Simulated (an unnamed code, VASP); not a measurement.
**HfSeS: VASP beside the unnamed code**

Aim: how closely do two programs agree when they are given the same cell, functional and k mesh? The cell is taken from a series of runs on this material, whose earlier steps may have relaxed, scaled, displaced or heated it; both programs get it as it stands.

Method: plane waves, with VASP 6.6.1 beside it; LDA, in the unnamed code.

**1. Starting point**

The cell holds 3 atoms: 1 Hf, 1 S and 1 Se. Cell: a = 3.619 Å, b = 3.538 Å, c = 30.000 Å, α = 90.0°, β = 90.0°, γ = 120.8°. Vacuum lies along c.

**2. VASP: zone-centre phonons, LDA, pair 1**

Second derivatives magnify differences that forces hide, and they need a tight electronic threshold.

Lines of VASP's logs that name or quote its potential files are left out.

File INCAR:

```
SYSTEM = HfSeS
PREC = Accurate
ENCUT = 500
EDIFF = 1E-08
NELM = 120
ISMEAR = 0
SIGMA = 0.02
LREAL = .FALSE.
ALGO = Normal
GGA = PW92
NBANDS = 17
LASPH = .TRUE.
LORBIT = 11
LWAVE = .FALSE.
LCHARG = .FALSE.
ISIF = 2
IBRION = 8
GGA_COMPAT = .FALSE.
EFERMI = MIDGAP
NELMDL = -8
KPAR = 2
```

File POSCAR:

```
HfSeS
1.0
    3.6190735974      0.0000000000      0.0000000000
   -1.8095367987      3.0401833834      0.0000000000
    0.0000000000      0.0000000000     30.0000000000
Hf S Se
1 1 1
Direct
    0.9993392572      0.9986785144      0.3347444788
    0.3363787365      0.6727574730      0.3816915666
    0.6642820064      0.3285640128      0.2802306212
```

File KPOINTS:

```
Automatic mesh
0
Gamma
12 12 1
0 0 0
```

The projector-augmented-wave data sets are Hf_pv, S and Se (LDA family, release 64).

Command:

```bash
> mpirun -np 2 vasp_std
```

Numbers of over 12 decimals in the logs are rounded to 6 here.

What it wrote:

```text
[banner, memory and clock lines left out]
running    2 mpi-ranks, on    1 nodes
 distrk:  each k-point on    1 cores,    2 groups
 distr:  one band on    1 cores,    1 groups

 POSCAR found type information on POSCAR HfS Se
 POSCAR found :  3 types and       3 ions
|                                                                             |
|               ----> ADVICE to this user running VASP <----                  |
|                                                                             |
|     You enforced a specific xc type in the INCAR file but a different       |
|     [... a line on the potential file left out ...]
|     I HOPE YOU KNOW WHAT YOU ARE DOING!                                     |
|                                                                             |

 LDA part: xc-table for (Slater(with rela. corr.)+PW92), standard interpolation
 POSCAR, INCAR and KPOINTS ok, starting setup
 FFT: planning ... GRIDC
 FFT: planning ... GRID_SOFT
 FFT: planning ... GRID
 WAVECAR not read
 entering main loop
       N       E                     dE             d eps       ncg     rms          rms(c)
DAV:   1     0.110922245142E+03    0.11092E+03   -0.90045E+03  1822   0.887E+02
DAV:   2    -0.112355029808E+02   -0.12216E+03   -0.11907E+03  1976   0.167E+02
DAV:   3    -0.250314245152E+02   -0.13796E+02   -0.13745E+02  2114   0.559E+01
DAV:   4    -0.252359067085E+02   -0.20448E+00   -0.20399E+00  2139   0.838E+00
DAV:   5    -0.252410305208E+02   -0.51238E-02   -0.51204E-02  2099   0.123E+00
DAV:   6    -0.252412584672E+02   -0.22795E-03   -0.22787E-03  2196   0.262E-01
DAV:   7    -0.252412692062E+02   -0.10739E-04   -0.10737E-04  2132   0.535E-02
DAV:   8    -0.252412697586E+02   -0.55244E-06   -0.55243E-06  2204   0.119E-02    0.547E+01
DAV:   9    -0.239160862689E+02    0.13252E+01   -0.39214E+00  1711   0.929E+00    0.388E+01
DAV:  10    -0.238461416202E+02    0.69945E-01   -0.17772E+00  2072   0.755E+00    0.917E+00
DAV:  11    -0.237687151146E+02    0.77427E-01   -0.31827E-01  1861   0.339E+00    0.245E+00
DAV:  12    -0.237667993125E+02    0.19158E-02   -0.36304E-02  2127   0.108E+00    0.346E-01
DAV:  13    -0.237667925648E+02    0.67477E-05   -0.27329E-03  2049   0.305E-01    0.187E-01
DAV:  14    -0.237669057925E+02   -0.11323E-03   -0.32339E-04  1907   0.111E-01    0.214E-01
[...]
DAV:  25    -0.237681583011E+02   -0.17670E-05   -0.18071E-08  1822   0.400E-04    0.731E-04
DAV:  26    -0.237681602886E+02   -0.19875E-05   -0.39847E-08  1699   0.469E-04    0.486E-04
DAV:  27    -0.237681608866E+02   -0.59803E-06   -0.44247E-09  1726   0.244E-04    0.201E-04
DAV:  28    -0.237681610838E+02   -0.19721E-06   -0.53216E-11  1781   0.998E-05    0.698E-05
DAV:  29    -0.237681611840E+02   -0.10015E-06    0.12058E-10  1497   0.608E-05    0.729E-05
DAV:  30    -0.237681612173E+02   -0.33278E-07    0.32032E-10  1523   0.370E-05    0.527E-05
DAV:  31    -0.237681612284E+02   -0.11091E-07    0.40730E-10  1435   0.253E-05    0.874E-06
DAV:  32    -0.237681612304E+02   -0.20591E-08    0.44727E-10  1320   0.103E-05
   1 F= -.23768161E+02 E0= -.23768161E+02  d E =-.591186E-15
 Linear response reoptimize wavefunctions to high precision
DAV:   1    -0.237681612316E+02   -0.12128E-08    0.45357E-10  1390   0.609E-06
DAV:   2    -0.237681612316E+02    0.27285E-11    0.45429E-10   953   0.204E-06
 Linear response DOF=           9
 Linear response progress:
  Degree of freedom:   1/  9
       N       E                     dE             d eps       ncg     rms          rms(c)
RMM:   1    -0.216652273789E+00   -0.21665E+00    0.39827E+00  2728   0.122E+01
RMM:   2    -0.218835797667E+00   -0.21835E-02   -0.39824E-02  3887   0.128E+00    0.578E-01
RMM:   3    -0.218477245254E+00    0.35855E-03   -0.18203E-03  5260   0.199E-01    0.219E-01
RMM:   4    -0.218143875007E+00    0.33337E-03   -0.18597E-04  5438   0.712E-02    0.150E-01
[...]
RMM:  15    -0.277089292890E+00   -0.86396E-08    0.33075E-07  3062   0.223E-04    0.558E-05
RMM:  16    -0.277089294291E+00   -0.14009E-08    0.48805E-08  3229   0.117E-04    0.242E-05
 first order change of Fermi-energy   0.17812E+01
 force on displaced ion       1 direction 3 :  -0.000  -0.758 -18.093
 Linear response progress:
  Degree of freedom:   4/  9
       N       E                     dE             d eps       ncg     rms          rms(c)
RMM:   1    -0.101715118886E+00   -0.10172E+00    0.32239E-02  6214   0.194E+00
RMM:   2    -0.102215545145E+00   -0.50043E-03   -0.33384E-03  4298   0.351E-01    0.544E-01
RMM:   3    -0.102505737882E+00   -0.29019E-03   -0.49651E-04  4278   0.115E-01    0.315E-01
RMM:   4    -0.103107021575E+00   -0.60128E-03   -0.40863E-04  4355   0.971E-02    0.266E-02
RMM:   5    -0.102923912918E+00    0.18311E-03   -0.28171E-05  4443   0.275E-02    0.135E-02
RMM:   6    -0.102896107580E+00    0.27805E-04   -0.27643E-06  4648   0.836E-03    0.621E-03
RMM:   7    -0.102930219833E+00   -0.34112E-04   -0.11237E-06  4262   0.501E-03    0.242E-03
RMM:   8    -0.102920894212E+00    0.93256E-05   -0.39683E-08  4512   0.135E-03    0.165E-03
RMM:   9    -0.102920891918E+00    0.22943E-08   -0.60908E-09  4671   0.318E-04    0.157E-03
 first order change of Fermi-energy  -0.27181E-03
 force on displaced ion       2 direction 1 :  -5.413   0.010  -0.000
 Linear response progress:
[...]
Linear response progress:
  Degree of freedom:   6/  9
       N       E                     dE             d eps       ncg     rms          rms(c)
RMM:   1    -0.145255876090E+00   -0.14526E+00    0.28449E-02  3619   0.192E+00
RMM:   2    -0.144030660639E+00    0.12252E-02   -0.32638E-03  2485   0.338E-01    0.623E-01
RMM:   3    -0.143955854214E+00    0.74806E-04   -0.76709E-04  2549   0.119E-01    0.334E-01
RMM:   4    -0.144076360701E+00   -0.12051E-03   -0.16983E-04  2630   0.556E-02    0.540E-02
RMM:   5    -0.144047918018E+00    0.28443E-04   -0.87904E-06  2685   0.142E-02    0.192E-02
RMM:   6    -0.143993417823E+00    0.54500E-04   -0.45348E-06  2462   0.864E-03    0.309E-03
RMM:   7    -0.144007776839E+00   -0.14359E-04   -0.38209E-07  2605   0.290E-03    0.263E-03
RMM:   8    -0.144016780485E+00   -0.90036E-05   -0.36351E-07  2568   0.213E-03    0.877E-04
RMM:   9    -0.144012165584E+00    0.46149E-05   -0.36238E-08  2529   0.676E-04    0.540E-04
RMM:  10    -0.144009774808E+00    0.23908E-05   -0.63868E-08  2651   0.655E-04    0.166E-04
RMM:  11    -0.144010237399E+00   -0.46259E-06   -0.14934E-08  2649   0.175E-04    0.985E-05
RMM:  12    -0.144009389697E+00    0.84770E-06   -0.50100E-08  2809   0.464E-04    0.146E-04
RMM:  13    -0.144009065265E+00    0.32443E-06   -0.93385E-09  2661   0.117E-04    0.733E-05
RMM:  14    -0.144008894041E+00    0.17122E-06    0.13727E-08  2835   0.113E-04    0.388E-05
RMM:  15    -0.144008886751E+00    0.72894E-08    0.26729E-08  2856   0.756E-05    0.105E-05
 first order change of Fermi-energy  -0.10577E+01
 force on displaced ion       2 direction 3 :   0.000  -0.263 -10.675
 Linear response progress:
  Degree of freedom:   7/  9
       N       E                     dE             d eps       ncg     rms          rms(c)
RMM:   1    -0.766946476815E-01   -0.76695E-01    0.61918E-02  6214   0.139E+00
RMM:   2    -0.785185372328E-01   -0.18239E-02   -0.22786E-03  4505   0.245E-01    0.359E-01
RMM:   3    -0.786998682450E-01   -0.18133E-03   -0.38107E-04  4376   0.875E-02    0.229E-01
RMM:   4    -0.791700013284E-01   -0.47013E-03   -0.22908E-04  4336   0.755E-02    0.293E-02
RMM:   5    -0.790344386424E-01    0.13556E-03   -0.19093E-05  4299   0.218E-02    0.172E-02
RMM:   6    -0.790226336800E-01    0.11805E-04   -0.21688E-06  4705   0.662E-03    0.858E-03
RMM:   7    -0.790397089788E-01   -0.17075E-04   -0.41814E-07  4298   0.333E-03    0.333E-03
RMM:   8    -0.790370282480E-01    0.26807E-05   -0.34939E-08  4655   0.862E-04    0.241E-03
RMM:   9    -0.790367231859E-01    0.30506E-06   -0.19957E-08  4568   0.284E-04    0.750E-04
RMM:  10    -0.790356436012E-01    0.10796E-05    0.96286E-10  4280   0.358E-04    0.199E-04
RMM:  11    -0.790355597307E-01    0.83870E-07   -0.63090E-08  4652   0.913E-05    0.291E-05
RMM:  12    -0.790355915170E-01   -0.31786E-07   -0.15313E-08  4880   0.374E-05    0.216E-05
RMM:  13    -0.790356157556E-01   -0.24239E-07   -0.62286E-09  4790   0.180E-05    0.544E-06
RMM:  14    -0.790356240062E-01   -0.82505E-08    0.32570E-09  4330   0.117E-05    0.487E-06
 first order change of Fermi-energy  -0.42312E-03
 force on displaced ion       3 direction 1 :  -3.668  -0.004   0.000
 Linear response progress:
  Degree of freedom:   8/  9
       N       E                     dE             d eps       ncg     rms          rms(c)
RMM:   1    -0.760448627557E-01   -0.76045E-01    0.59304E-02  3577   0.139E+00
RMM:   2    -0.778356818743E-01   -0.17908E-02   -0.23704E-03  2608   0.245E-01    0.360E-01
RMM:   3    -0.780109893110E-01   -0.17531E-03   -0.38190E-04  2541   0.866E-02    0.230E-01
RMM:   4    -0.784723724834E-01   -0.46138E-03   -0.21675E-04  2509   0.745E-02    0.293E-02
RMM:   5    -0.783435011891E-01    0.12887E-03   -0.17149E-05  2502   0.211E-02    0.168E-02
RMM:   6    -0.783314217434E-01    0.12079E-04   -0.19538E-06  2725   0.649E-03    0.849E-03
RMM:   7    -0.783487754329E-01   -0.17354E-04   -0.41546E-07  2488   0.331E-03    0.330E-03
RMM:   8    -0.783458306825E-01    0.29448E-05   -0.57715E-08  2701   0.859E-04    0.216E-03
RMM:   9    -0.783457976878E-01    0.32995E-07   -0.64445E-08  2667   0.282E-04    0.713E-04
RMM:  10    -0.783449236162E-01    0.87407E-06   -0.16560E-08  2533   0.290E-04    0.136E-04
RMM:  11    -0.783448611648E-01    0.62451E-07   -0.53539E-08  2641   0.840E-05    0.226E-05
RMM:  12    -0.783448854207E-01   -0.24256E-07   -0.33001E-08  2725   0.404E-05    0.121E-05
RMM:  13    -0.783449095612E-01   -0.24141E-07   -0.25567E-08  2733   0.212E-05    0.441E-06
RMM:  14    -0.783449284414E-01   -0.18880E-07   -0.20076E-08  2678   0.242E-05    0.763E-06
RMM:  15    -0.783449265159E-01    0.19256E-08   -0.14633E-08  2562   0.170E-05    0.375E-06
 first order change of Fermi-energy   0.37316E-02
 force on displaced ion       3 direction 2 :  -0.000  -3.759  -0.402
 Linear response progress:
  Degree of freedom:   9/  9
       N       E                     dE             d eps       ncg     rms          rms(c)
RMM:   1    -0.122868337675E+00   -0.12287E+00    0.71297E-02  3622   0.143E+00
RMM:   2    -0.122725167837E+00    0.14317E-03   -0.22746E-03  2593   0.241E-01    0.586E-01
RMM:   3    -0.122615375856E+00    0.10979E-03   -0.34704E-04  2590   0.842E-02    0.347E-01
RMM:   4    -0.122700355418E+00   -0.84980E-04   -0.13852E-04  2472   0.514E-02    0.383E-02
RMM:   5    -0.122684958047E+00    0.15397E-04   -0.62999E-06  2575   0.129E-02    0.171E-02
RMM:   6    -0.122638405020E+00    0.46553E-04   -0.59655E-06  2505   0.977E-03    0.295E-03
RMM:   7    -0.122651329803E+00   -0.12925E-04   -0.39961E-07  2551   0.289E-03    0.287E-03
RMM:   8    -0.122656753096E+00   -0.54233E-05   -0.15471E-07  2578   0.160E-03    0.615E-04
RMM:   9    -0.122655067607E+00    0.16855E-05   -0.12163E-08  2532   0.590E-04    0.665E-04
RMM:  10    -0.122656209723E+00   -0.11421E-05   -0.25697E-08  2714   0.474E-04    0.701E-04
RMM:  11    -0.122656159930E+00    0.49793E-07   -0.83571E-09  2570   0.173E-04    0.987E-05
RMM:  12    -0.122656421314E+00   -0.26138E-06   -0.13170E-08  2740   0.173E-04    0.151E-04
RMM:  13    -0.122656721082E+00   -0.29977E-06   -0.10304E-08  2890   0.172E-04    0.332E-04
RMM:  14    -0.122656846371E+00   -0.12529E-06    0.53020E-08  2833   0.853E-05    0.170E-04
RMM:  15    -0.122656852317E+00   -0.59462E-08    0.16739E-08  2847   0.621E-05    0.324E-05
 first order change of Fermi-energy  -0.72341E+00
 force on displaced ion       3 direction 3 :  -0.000  -0.418 -11.001
 Linear response finished
```

Hardware: 2 MPI ranks of Intel Xeon 6975P-C (Granite Rapids), shared host.

OUTCAR, selected parts (step 2):

```text
ion  position               nearest neighbor table
   1  0.999  0.999  0.335-   2 2.49   2 2.50   2 2.50   3 2.61   3 2.64   3 2.64
   2  0.336  0.673  0.382-   1 2.49   1 2.50   1 2.50
   3  0.664  0.329  0.280-   1 2.61   1 2.64   1 2.64

  LATTYP: Found a base centered orthorhombic cell.
 ALAT       =     3.6190735974
 B/A-ratio  =     1.6800892834
 C/A-ratio  =     8.2894141809

 Subroutine GETGRP returns: Found  2 space group operations
 (whereof  2 operations were pure point group operations)

The static configuration has the point symmetry C_1h.

 Found     43 irreducible k-points:

   k-points           NKPTS =     43   k-points in BZ     NKDIM =     43   number of bands    NBANDS=     17

   dimension x,y,z NGX =    28 NGY =   28 NGZ =  224
   dimension x,y,z NGXF=    56 NGYF=   56 NGZF=  448

   ENCUT  =  500.0 eV  36.75 Ry    6.06 a.u.   6.60  6.45 54.70*2*pi/ulx,y,z

   NELECT =      22.0000    total number of electrons

 k-points in reciprocal lattice and weights: Automatic mesh
   0.00000000  0.00000000  0.00000000       0.007
   0.08333333  0.00000000  0.00000000       0.028
   0.16666667  0.00000000  0.00000000       0.028
   0.25000000  0.00000000  0.00000000       0.028
   0.33333333  0.00000000  0.00000000       0.028
   0.41666667 -0.00000000  0.00000000       0.028
   0.50000000  0.00000000  0.00000000       0.014
   0.00000000  0.08333333  0.00000000       0.014
   0.08333333  0.08333333  0.00000000       0.028
[...]
0.16666667  0.41666667  0.00000000       0.014
   0.00000000  0.50000000  0.00000000       0.007

 average (electrostatic) potential at core
       1 -46.6656       2 -95.3565       3 -67.3910

  Total        0.3023482      1.6837323     -0.0925309      0.0000000      0.0009782      0.0000000
  in kB        1.4675725      8.1726929     -0.4491372      0.0000000      0.0047480      0.0000000
  external PRESSURE =       3.0637094 kB  Pullay stress =       0.0000000 kB

  energy-cutoff  :      500.00
  volume of cell :      330.08
      direct lattice vectors                 reciprocal lattice vectors
     3.619073597  0.000000000  0.000000000     0.276313806  0.164463763  0.000000000
    -1.809536799  3.040183383  0.000000000     0.000000000  0.328927526  0.000000000
     0.000000000  0.000000000 30.000000000     0.000000000  0.000000000  0.033333333

 POSITION                                       TOTAL-FORCE (eV/Angst)
 -----------------------------------------------------------------------------------
      1.80954      3.03617     10.04233        -0.000000      0.000838      0.023948
      0.00000      2.04531     11.45075         0.000000     -0.000145     -0.038451
      1.80954      0.99889      8.40692         0.000000     -0.000693      0.014503
 -----------------------------------------------------------------------------------
    total drift:                                0.000000      0.000271     -0.000066

 Eigenvectors and eigenvalues of the dynamical matrix
 ----------------------------------------------------

   1 f  =    9.670084 THz    60.758928 2PiTHz  322.559271 cm-1    39.992235 meV
             X         Y         Z           dx          dy          dz
      1.809537  3.036166 10.042334     0.000000    0.019278    0.382639
      0.000000  2.045306 11.450747    -0.000000   -0.047251   -0.922403
      1.809537  0.998895  8.406919    -0.000000    0.000902    0.012469

   2 f  =    6.930039 THz    43.542719 2PiTHz  231.161219 cm-1    28.660326 meV
             X         Y         Z           dx          dy          dz
      1.809537  3.036166 10.042334    -0.000000   -0.165422    0.061341
      0.000000  2.045306 11.450747     0.000000    0.921010   -0.026541
      1.809537  0.998895  8.406919    -0.000000   -0.337967   -0.075411

   3 f  =    6.901254 THz    43.361858 2PiTHz  230.201056 cm-1    28.541280 meV
             X         Y         Z           dx          dy          dz
      1.809537  3.036166 10.042334    -0.178107    0.000000    0.000000
      0.000000  2.045306 11.450747     0.927647   -0.000000    0.000000
      1.809537  0.998895  8.406919    -0.328251    0.000000    0.000000

   4 f  =    6.847844 THz    43.026275 2PiTHz  228.419498 cm-1    28.320396 meV
             X         Y         Z           dx          dy          dz
      1.809537  3.036166 10.042334    -0.000000    0.045207    0.481941
      0.000000  2.045306 11.450747     0.000000   -0.091355    0.194071
      1.809537  0.998895  8.406919    -0.000000   -0.009574   -0.848286

   5 f  =    3.171898 THz    19.929622 2PiTHz  105.803125 cm-1    13.117910 meV
             X         Y         Z           dx          dy          dz
      1.809537  3.036166 10.042334     0.595530    0.000000   -0.000000
      0.000000  2.045306 11.450747    -0.163940   -0.000000    0.000000
      1.809537  0.998895  8.406919    -0.786427   -0.000000    0.000000

   6 f  =    3.167122 THz    19.899616 2PiTHz  105.643829 cm-1    13.098160 meV
             X         Y         Z           dx          dy          dz
      1.809537  3.036166 10.042334    -0.000000    0.594849   -0.032072
      0.000000  2.045306 11.450747     0.000000   -0.174529    0.007883
      1.809537  0.998895  8.406919     0.000000   -0.782791    0.042914

   7 f/i=    0.000595 THz     0.003737 2PiTHz    0.019839 cm-1     0.002460 meV
             X         Y         Z           dx          dy          dz
      1.809537  3.036166 10.042334    -0.000000   -0.110445   -0.777396
      0.000000  2.045306 11.450747    -0.000000   -0.046792   -0.329459
      1.809537  0.998895  8.406919    -0.000000   -0.073308   -0.517059

   8 f/i=    0.001695 THz     0.010651 2PiTHz    0.056546 cm-1     0.007011 meV
             X         Y         Z           dx          dy          dz
      1.809537  3.036166 10.042334    -0.000000   -0.777288    0.110381
      0.000000  2.045306 11.450747    -0.000000   -0.329411    0.046905
      1.809537  0.998895  8.406919    -0.000000   -0.517253    0.073333

   9 f/i=    0.019088 THz     0.119936 2PiTHz    0.636719 cm-1     0.078943 meV
             X         Y         Z           dx          dy          dz
      1.809537  3.036166 10.042334     0.783340   -0.000000   -0.000000
      0.000000  2.045306 11.450747     0.335552   -0.000000   -0.000000
      1.809537  0.998895  8.406919     0.523243   -0.000000   -0.000000

 ELASTIC MODULI CONTR FROM IONIC RELAXATION (kBar)
 Direction    XX          YY          ZZ          XY          YZ          ZX
 --------------------------------------------------------------------------------
 XX        -100.5991    -54.0768   -147.8860     -0.0000     57.6182      0.0000
 YY         -54.0768   -108.3726   -151.0025     -0.0000    -71.5045      0.0000
 ZZ        -147.8860   -151.0025   -285.9086     -0.0000     -7.0855      0.0000
 XY          -0.0000     -0.0000     -0.0000    -22.9937     -0.0000     59.2398
 YZ          57.6182    -71.5045     -7.0855     -0.0000   -173.9874      0.0000
 ZX           0.0000      0.0000      0.0000     59.2398      0.0000   -154.0679
 --------------------------------------------------------------------------------
```

Harder data sets than Hf_pv exist (the GW ones), and pressures, volumes and forces can shift noticeably with them.

(Part 1 of 2 ends here.)

[Lines on the potential files, build, host, timing and source positions are cut from VASP's logs without a mark.]

[Logs are printed without paths, hosts, clocks, repeated set-up lines and the standing remarks that a program may print on its own settings, such as how far it seeks lower states.]

[Hosts, paths, dates, database ids (printed as entryN), source tags and the programs' standing remarks are cut or masked in the printed files.]

[VASP runs that did not converge can be left out without a line of their own.]
